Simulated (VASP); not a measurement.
# Y4GeS3 in VASP: further runs

Runs on Y4GeS3. Level: PBE. Tasks: single point.

Everything below comes from runs of VASP 6.6.1. Logs are shortened: lines on timing, memory, paths and dates and some standing lists are left out, and cuts for length are marked.

## 1. The cell of the first run

The cell holds a disordered packing, 24 atoms: a = 8.558 Å, b = 8.293 Å, c = 8.519 Å, α = 86.68°, β = 94.90°, γ = 89.45°.

## 2. Single point, PBE

INCAR reads:

```
ALGO     = Normal         # electronic algorithm
EDIFF    = 1E-6           # SCF threshold, eV
ENCUT    = 520            # plane-wave cutoff, eV
GGA      = PE             # functional
ISIF     = 2              # what is computed and relaxed
ISMEAR   = -1             # smearing method
ISYM     = 0            
LASPH    = True           # aspherical terms in the spheres
LCHARG   = False          # write CHGCAR
LREAL    = Auto         
LWAVE    = False          # write WAVECAR
NBANDS   = 132            # bands
NELM     = 100            # most SCF steps
PREC     = Accurate       # precision mode
SIGMA    = 0.05           # smearing width, eV
```

KPOINTS reads:

```
Automatic mesh
0
Gamma
  1 1 1
  0.25 0.25 0.25
```

POSCAR reads:

```
Y4GeS3
1.0
    8.5505600000      0.0456240000     -0.3655510000
    0.0456240000      8.2896210000      0.2444080000
   -0.3655510000      0.2444080000      8.5078260000
Y Ge S
12 3 9
Direct
    0.4331134537      0.3744447127      0.6108182952
    0.8587051889      0.3920622802      0.8410883559
    0.2777008434      0.9514275166      0.5257587925
    0.8774647433      0.1335349827      0.5262886308
    0.0446787106      0.5478078039      0.4020510924
    0.3874750750      0.0244463903      0.1725456077
    0.1166645075      0.8132816494      0.8444431381
    0.6338148516      0.5854794933      0.1463320689
    0.6490365809      0.7816707760      0.4732695967
    0.9916352878      0.9564652799      0.1876941894
    0.2576946450      0.4371644907      0.0582263949
    0.6169017539      1.0028705699      0.8448436137
    0.3197609387      0.7043043630      0.2777650025
    0.1693141996      0.2381865880      0.3263463860
    0.7304341390      0.4469419355      0.4716474861
    0.9092595993      0.0681878220      0.8589519939
    0.5703014856      0.3423965993      0.9342268883
    0.9692456772      0.8455689936      0.5107592586
    0.4796938301      0.7338153031      0.7239276201
    0.9638981366      0.6173617423      0.0848345722
    0.2918326092      0.0703688864      0.8485402714
    0.1397785615      0.4813081323      0.7511159296
    0.5679156536      0.0905125628      0.5027764015
    0.6691830036      0.9212011697      0.1598909734
```

Potentials or basis: VASP PAW PBE potentials, release 64 (Y_sv, Ge_d, S).

Run with:

```sh
$ cat potpaw_PBE.64/Y_sv/POTCAR potpaw_PBE.64/Ge_d/POTCAR potpaw_PBE.64/S/POTCAR > POTCAR
$ mpirun -np 1 vasp_std > vasp.out
```

OUTCAR:

```text
EDIFF = 1E-6
   ENCUT = 520
   GGA = PE
   ISIF = 2
   ISMEAR = -1
   ISYM = 0
   LASPH = True
   LREAL = Auto
   NELM = 100
   PREC = Accurate

 ion  position               nearest neighbor table
   1  0.433  0.374  0.611-  23 2.85  17 2.90  15 2.95  22 3.02  19 3.20  14 3.42  21 3.44  12 3.82
                             3 3.85   5 3.86   2 4.00   9 4.03  11 4.27
   2  0.859  0.392  0.841-  22 2.68  17 2.68  16 2.71  20 2.96  15 3.25   4 3.54  11 3.77   8 3.78
                            12 3.85   1 4.00   7 4.15   5 4.32
   3  0.278  0.951  0.526-  23 2.77  18 2.78  19 2.86  14 2.94  21 2.97  13 3.07   6 3.25   7 3.30
                             9 3.54  10 3.62   4 3.73  12 3.85   1 3.85   5 4.06
   4  0.877  0.134  0.526-  18 2.52  23 2.67  16 2.84  15 2.87  14 3.24  10 3.52   2 3.54   9 3.56
                             3 3.73  12 3.78   5 3.86   7 4.09
   5  0.045  0.548  0.402-  20 2.76  18 2.78  14 2.90  15 2.92  13 2.95  22 3.03  11 3.73  10 3.76
                             1 3.86   4 3.86   8 3.98   9 3.99   3 4.06   2 4.32
   6  0.387  0.024  0.173-  24 2.56  21 2.81  13 2.83  14 2.99  23 3.17   3 3.25  10 3.45  12 3.56
                            11 3.64   9 3.74   7 3.97   8 4.22
   7  0.117  0.813  0.844-  21 2.62  16 2.76  22 2.92  20 2.94  18 3.01   3 3.30  19 3.42  10 3.47
                            11 3.66   6 3.97   4 4.09   2 4.15
   8  0.634  0.585  0.146-  17 2.81  24 2.81  20 2.93  15 2.98  13 3.17   9 3.30  11 3.49   2 3.78
                             5 3.98  12 4.18   6 4.22
   9  0.649  0.782  0.473-  23 2.68  19 2.69  18 2.79  15 2.86  24 2.87  13 3.24   8 3.30   3 3.54
                             4 3.56   6 3.74  12 3.78   5 3.99   1 4.03  10 4.18
  10  0.992  0.956  0.188-  24 2.77  18 2.87  16 2.92  20 3.00  14 3.04   6 3.45   7 3.47  13 3.49
                             4 3.52   3 3.62   5 3.76  12 4.15   9 4.18
  11  0.258  0.437  0.058-  22 2.73  14 2.90  20 2.94  13 3.00  17 3.07   8 3.49   6 3.64   7 3.66
                             5 3.73   2 3.77   1 4.27
  12  0.617  0.003  0.845-  16 2.56  24 2.73  19 2.74  21 2.84  23 2.96  17 2.99   6 3.56   4 3.78
                             9 3.78   1 3.82   3 3.85   2 3.85  10 4.15   8 4.18
  13  0.320  0.704  0.278-   6 2.83   5 2.95  11 3.00   3 3.07   8 3.17   9 3.24  10 3.49
  14  0.169  0.238  0.326-  11 2.90   5 2.90   3 2.94   6 2.99  10 3.04   4 3.24   1 3.42
  15  0.730  0.447  0.472-   9 2.86   4 2.87   5 2.92   1 2.95   8 2.98   2 3.25
  16  0.909  0.068  0.859-  12 2.56   2 2.71   7 2.76   4 2.84  10 2.92
  17  0.570  0.342  0.934-   2 2.68   8 2.81   1 2.90  12 2.99  11 3.07
  18  0.969  0.846  0.511-   4 2.52   5 2.78   3 2.78   9 2.79  10 2.87   7 3.01
  19  0.480  0.734  0.724-   9 2.69  12 2.74   3 2.86   1 3.20   7 3.42
  20  0.964  0.617  0.085-   5 2.76   8 2.93   7 2.94  11 2.94   2 2.96  10 3.00
  21  0.292  0.070  0.849-   7 2.62   6 2.81  12 2.84   3 2.97   1 3.44
  22  0.140  0.481  0.751-   2 2.68  11 2.73   7 2.92   1 3.02   5 3.03
  23  0.568  0.091  0.503-   4 2.67   9 2.68   3 2.77   1 2.85  12 2.96   6 3.17
  24  0.669  0.921  0.160-   6 2.56  12 2.73  10 2.77   8 2.81   9 2.87

IMPORTANT INFORMATION: All symmetrisations will be switched off!
NOSYMM: (Re-)initialisation of all symmetry stuff for point group C_1.

----------------------------------------------------------------------------------------

                                     Primitive cell

  volume of cell :     601.3980

  direct lattice vectors                    reciprocal lattice vectors
     8.550560000  0.045624000 -0.365551000     0.117171848 -0.000793991  0.005057267
     0.045624000  8.289621000  0.244408000    -0.000793991  0.120740418 -0.003502677
    -0.365551000  0.244408000  8.507826000     0.005057267 -0.003502677  0.117856756

  length of vectors
     8.558492005  8.293348729  8.519182241     0.117283623  0.120793823  0.118017200

  position of ions in fractional coordinates (direct lattice)
     0.433113454  0.374444713  0.610818295
     0.858705189  0.392062280  0.841088356
     0.277700843  0.951427517  0.525758792
     0.877464743  0.133534983  0.526288631
     0.044678711  0.547807804  0.402051092
     0.387475075  0.024446390  0.172545608
[... 16 lines left out ...]
     0.567915654  0.090512563  0.502776402
     0.669183004  0.921201170  0.159890973

  ion indices of the primitive-cell ions
   primitive index   ion index
                 1           1
                 2           2
                 3           3
                 4           4
                 5           5
                 6           6
[... 16 lines left out ...]
                23          23
                24          24

----------------------------------------------------------------------------------------

 KPOINTS: Automatic mesh

Automatic generation of k-mesh.
 Grid dimensions read from file:
 generate k-points for:    1    1    1

 Generating k-lattice:

  Cartesian coordinates                     Fractional coordinates (reciprocal lattice)
     0.117171848 -0.000793991  0.005057267     1.000000000  0.000000000  0.000000000
    -0.000793991  0.120740418 -0.003502677     0.000000000  1.000000000 -0.000000000
     0.005057267 -0.003502677  0.117856756     0.000000000 -0.000000000  1.000000000

  Length of vectors
     0.117283623  0.120793823  0.118017200

  Shift w.r.t. Gamma in fractional coordinates (k-lattice)
     0.250000000  0.250000000  0.250000000

 Subroutine IBZKPT returns following result:
 ===========================================

 Found      1 irreducible k-points:

 Following reciprocal coordinates:
            Coordinates               Weight
  0.250000  0.250000  0.250000      2.000000
   k-points           NKPTS =      1   k-points in BZ     NKDIM =      1   number of bands    NBANDS=    132
   number of dos      NEDOS =    301   number of ions     NIONS =     24
   total plane-waves  NPLWV = 262144
   dimension x,y,z NGX =    64 NGY =   64 NGZ =   64
   dimension x,y,z NGXF=   128 NGYF=  128 NGZF=  128
   ions per type =              12   3   9
   NGX,Y,Z   is equivalent  to a cutoff of  12.43, 12.83, 12.49 a.u.
   NGXF,Y,Z  is equivalent  to a cutoff of  24.86, 25.66, 24.98 a.u.
 SYSTEM =  unknown system
   PREC   = accura    normal or accurate (medium, high low for compatibility)
   ISTART =      0    job   : 0-new  1-cont  2-samecut
   ICHARG =      2    charge: 1-file 2-atom 10-const
   ISPIN  =      1    spin polarized calculation?
   LNONCOLLINEAR =      F non collinear calculations
   LSORBIT =      F    spin-orbit coupling
   LASPH  =      T    aspherical Exc in radial PAW
   ENCUT  =  520.0 eV  38.22 Ry    6.18 a.u.  15.91 15.42 15.84*2*pi/ulx,y,z
   NELM   =    100;   NELMIN=  2; NELMDL= -5     # of ELM steps
   EDIFF  = 0.1E-05   stopping-criterion for ELM
   LREAL  =      T    real-space projection
   EDIFFG = 0.1E-04   stopping-criterion for IOM
   NSW    =      0    number of steps for IOM
   IBRION =     -1    ionic relax: 0-MD 1-quasi-New 2-CG
   NFREE  =      0    steps in history (QN), initial steepest desc. (CG)
   ISIF   =      2    stress and relaxation
   ISYM   =      0    0-nonsym 1-usesym 2-fastsym
   POTIM  = 0.5000    time-step for ionic-motion
   TEBEG  =    0.0;   TEEND  =   0.0 temperature during run
   PSTRESS=    0.0 pullay stress
   NELECT =     228.0000    total number of electrons
   NUPDOWN=      -1.0000    fix difference up-down
   EMIN   =  10.00;   EMAX   =-10.00  energy-range for DOS
   EFERMI =   0.00;   METHOD = LEGACY
   ISMEAR =    -1;   SIGMA  =   0.05  broadening in eV -4-tet -1-fermi 0-gaus
   EFERMI_NEDOS =   21; number of points for ismear=-14 and -15
   IALGO  =     38    algorithm
   IMIX   =      4    mixing-type and parameters
     AMIX     =   0.40;   BMIX     =  1.00
     AMIX_MAG =   1.60;   BMIX_MAG =  1.00
  volume/ion in A,a.u.               =      25.06       169.10
  Fermi-wavevector in a.u.,A,eV,Ry     =   1.184857  2.239054 19.101016  1.403885
  Thomas-Fermi vector in A             =   2.321062
   LORBIT       =      0    0 simple, 1 ext, 2 COOP (PROOUT), +10 PAW based schemes
   GGA     = PE    functional components
   LHFCALC =     F    Hartree Fock is set to
   AEXX    =    0.0000 exact exchange contribution
   IVDW    =     0    specifies the selected vdW correction
   LEPSILON=     F    determine dielectric tensor
   LRPA    =     F    only Hartree local field effects (RPA)
 non-spin polarized calculation
  energy-cutoff  :      520.00
  volume of cell :      601.40
 maximum number of plane-waves:     16189
 NGX is ok and might be reduce to    64
   NGX = 31   NGY = 31   NGZ = 31

 number of electron     228.0000008 magnetization

 Free energy of the ion-electron system (eV)
  ---------------------------------------------------
  ext. energy  EPLUGINS =         0.00000000
  ---------------------------------------------------
  free energy    TOTEN  =      -161.69594126 eV

  energy without entropy =     -161.57234113  energy(sigma->0) =     -161.63414119

 E-fermi :   4.7799     XC(G=0):  -9.6810

 val. band max:        4.7023071253   @ k =   0.2500   0.2500   0.2500
 cond. band min:       4.8633810539   @ k =   0.2500   0.2500   0.2500
 fundamental gap:      0.1610739286
 Fermi energy:         4.7799116391

 k-point     1 :       0.2500    0.2500    0.2500
  band No.  band energies     occupation
      1     -39.0476      2.00000
      2     -38.8781      2.00000
      3     -38.7825      2.00000
      4     -38.6972      2.00000
      5     -38.6668      2.00000
      6     -38.4860      2.00000
[... 118 lines left out ...]
    125       5.9441      0.00000
    126       6.0599      0.00000
 [bands above 126 left out]

------------------------ aborting loop because EDIFF is reached ----------------------------------------

  FORCE on cell =-STRESS in cart. coord.  units (eV):
  Direction    XX          YY          ZZ          XY          YZ          ZX
  --------------------------------------------------------------------------------------
  -------------------------------------------------------------------------------------
  Total        0.0467378      1.0376344    -15.3890790      1.4516778     -1.1494072     -5.1715184
  in kB        0.1245137      2.7643495    -40.9978625      3.8673977     -3.0621221    -13.7773807
  external PRESSURE =     -12.7029998 kB  Pullay stress =       0.0000000 kB

 VOLUME and BASIS-vectors are now :
 -----------------------------------------------------------------------------
  energy-cutoff  :      520.00
  volume of cell :      601.40
      direct lattice vectors                 reciprocal lattice vectors
     8.550560000  0.045624000 -0.365551000     0.117171848 -0.000793991  0.005057267
     0.045624000  8.289621000  0.244408000    -0.000793991  0.120740418 -0.003502677
    -0.365551000  0.244408000  8.507826000     0.005057267 -0.003502677  0.117856756

 POSITION                                       TOTAL-FORCE (eV/Angst)
 -----------------------------------------------------------------------------------
      3.49716      3.27305      5.12993        -0.133094      0.415883      0.223889
      7.05284      3.49479      6.93776         0.126266      0.472614     -0.374512
      2.22571      8.02814      4.60409         0.515543     -0.234298      0.683294
      7.31652      1.27562      4.18945        -0.158260      1.423253      0.241835
      0.26005      4.64142      3.53814        -0.366538     -0.081612      0.799477
      3.25117      0.26250      1.33232        -0.100871      0.632810     -0.598751
[... 16 lines left out ...]
      4.67634      0.89911      4.09205        -0.389385     -0.078365      0.424676
      5.70547      7.70602      1.34085         0.822397     -0.575285     -0.305660
 -----------------------------------------------------------------------------------
    total drift:                                0.000631     -0.004461     -0.003347

  FREE ENERGIE OF THE ION-ELECTRON SYSTEM (eV)
  ---------------------------------------------------
  free  energy   TOTEN  =      -161.6959412595 eV

  energy  without entropy=     -161.5723411291  energy(sigma->0) =     -161.63414119
```

It took 2.2 min on 1 thread of Intel Xeon 6975P-C (Granite Rapids), shared host; peak memory 0.59 GiB.

What came out:

```
Free energy   : -161.6959 eV
Pressure      : -1.3 GPa
Largest force : 1.654 eV/Å
```

Forces on the atoms (eV/Å):
```
Y   -0.133  0.416  0.224
Y    0.126  0.473 -0.375
Y    0.516 -0.234  0.683
Y   -0.158  1.423  0.242
Y   -0.367 -0.082  0.799
Y   -0.101  0.633 -0.599
Y   -0.187 -0.507  0.042
Y    0.352  0.061 -0.122
Y    0.039 -0.099  0.574
Y   -0.361 -0.266 -0.272
Y   -0.467 -0.213 -0.238
Y   -1.603 -0.061 -0.403
Ge   0.102 -0.272 -0.155
Ge  -0.186 -0.544  0.059
Ge   0.272  0.439  0.046
S    0.820  0.254  0.141
S   -0.531  0.246  0.192
S    0.538 -1.152 -0.093
S    0.028 -0.219  0.124
S   -0.308  0.076 -0.571
S    0.738  0.081 -0.063
S    0.435  0.199 -0.355
S   -0.389 -0.078  0.425
S    0.822 -0.575 -0.306
```

Caveat: the k points lie up to 0.76 Å⁻¹ apart; the atoms stand as in a frame of molecular dynamics.

## 3. Single point, PBE

INCAR reads:

```
PREC     = Accurate       # precision mode
ENCUT    = 520            # plane-wave cutoff, eV
EDIFF    = 1E-6           # SCF threshold, eV
ISMEAR   = -1             # smearing method
SIGMA    = 0.05           # smearing width, eV
LREAL    = Auto         
LASPH    = True           # aspherical terms in the spheres
NELM     = 60             # most SCF steps
ALGO     = Normal         # electronic algorithm
ISIF     = 2              # what is computed and relaxed
LWAVE    = False          # write WAVECAR
LCHARG   = True           # write CHGCAR
GGA      = PE             # functional
LELF     = True           # ELF
LVHAR    = True         
NBANDS   = 132            # bands
ISYM     = 0
```

KPOINTS is that of step 2.

POSCAR reads:

```
Y4GeS3
1.0
    8.5505600000      0.0456240000     -0.3655510000
    0.0456240000      8.2896210000      0.2444080000
   -0.3655510000      0.2444080000      8.5078260000
Y Ge S
12 3 9
Direct
    0.4320008195      0.3823967369      0.6203249232
    0.8550453825      0.4233552278      0.8077559755
    0.2930713287      0.9519401896      0.5169574130
    0.8930230913      0.1394731869      0.5362257199
    0.0500248626      0.5391649941      0.4301217962
    0.3892525408      0.0229339679      0.1543028043
    0.1158150105      0.8222269149      0.8377530825
    0.6407828747      0.5813445373      0.1469143310
    0.6592017599      0.7828351885      0.4915819482
    0.9883747888      0.9513471280      0.1910381740
    0.2318019112      0.4149305559      0.0498478781
    0.6088072678      1.0284876739      0.8306714888
    0.3070395272      0.6906588180      0.2334243867
    0.1519623683      0.2186528488      0.3282446644
    0.7426581877      0.4650768458      0.4902956339
    0.9156065635      0.0950993689      0.8834025106
    0.5461737107      0.3695228126      0.9474661347
    0.9771121998      0.8443816377      0.5039175360
    0.4895019516      0.7304604036      0.7339860455
    0.9352919998      0.6213256418      0.0339315788
    0.2994840203      0.0701846132      0.8355884338
    0.1530736635      0.4893814136      0.7450563162
    0.5734003641      0.0901951478      0.5114095729
    0.6741040783      0.9043685144      0.1530573757
```

Potentials or basis: VASP PAW PBE potentials, release 64 (Y_sv, Ge_d, S).

Run with:

```sh
$ cat potpaw_PBE.64/Y_sv/POTCAR potpaw_PBE.64/Ge_d/POTCAR potpaw_PBE.64/S/POTCAR > POTCAR
$ mpirun -np 1 vasp_std > vasp.out
```

It took 2.4 min on 1 thread of Intel Xeon 6975P-C (Granite Rapids), shared host; peak memory 0.59 GiB.

The run converged. Its results:

| Property | Result |
| --- | --- |
| Free energy | -162.0213 eV |
| Pressure | -0.9 GPa |
| Largest force | 1.161 eV/Å |

Forces in eV/Å, atoms in the order of the input:
```
Y    0.136  0.223  0.068
Y   -0.522 -0.108  0.348
Y   -0.189 -0.804  0.817
Y   -0.542  0.653  0.236
Y    0.241  0.278 -0.313
Y    0.020  0.206  0.169
Y   -0.355 -0.751 -0.090
Y    0.079  0.292  0.267
Y    0.147  0.255 -0.255
Y   -0.156 -0.467 -0.504
Y    0.023  0.339 -0.114
Y    0.050 -0.548  0.428
Ge  -0.164  0.460  0.432
Ge   0.366  0.317 -0.167
Ge  -0.307 -0.596 -0.699
S    0.264  0.092 -0.552
S   -0.122 -0.969 -0.294
S    0.486 -0.488  0.525
S    0.003  0.254 -0.151
S    0.085  0.193  0.647
S    0.277  0.563 -0.095
S    0.014  0.078 -0.397
S    0.064  0.523 -0.231
S    0.103  0.007 -0.073
```

Stress tensor (GPa, compression positive):
```
-0.47  0.75 -0.70
 0.75  0.53 -0.22
-0.70 -0.22 -2.75
```

Levels at points of the mesh, in eV from the Fermi level:
```
           k point  band 111  band 112  band 113  band 114  band 115  band 116  band 117  band 118
(0.25, 0.25, 0.25)     -1.21     -0.45     -0.25     -0.13      0.15      0.18      0.40      0.53
```

Caveat: the k points lie up to 0.76 Å⁻¹ apart; the atoms stand as in a frame of molecular dynamics.

(Continued in part 2 of 3.)
